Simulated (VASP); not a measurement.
Ag (fcc) relaxed at rising pressure, in one space group throughout; other phases were not tried. The pressures are those reached. All values below come from LDA (Ceperley-Alder, Perdew-Zunger), VASP's LDA PAW potentials (set 64) (plane waves; VASP).

```
P (GPa)  V (Å³/atom)    k-mesh
-------  -----------  --------
0.00          16.035  16×16×16
4.97          15.517  16×16×16
9.96          15.090  16×16×16
20.00         14.409  16×16×16
30.00         13.880  16×16×16
```

All five rows share one k-mesh.

Task: Fit an equation of state and predict the volume at 45.01 GPa.

Result: Least squares on the third-order Birch-Murnaghan form, P = (3B0/2)(y⁷ − y⁵)[1 + (3/4)(B′ − 4)(y² − 1)] with y = (V0/V)^(1/3), gives V0 = 16.035 Å³/atom, B0 = 138 GPa and B′ = 5.7, and so 13.258 Å³/atom. The run gave 13.234 Å³/atom, -0.2 % from the fit. It used a 17×17×17 k-mesh, not the 16×16×16 of the rows above, so a difference this small can come from the change of mesh and doesn't test the equation of state.

Pressures at which the relaxation failed are left out.
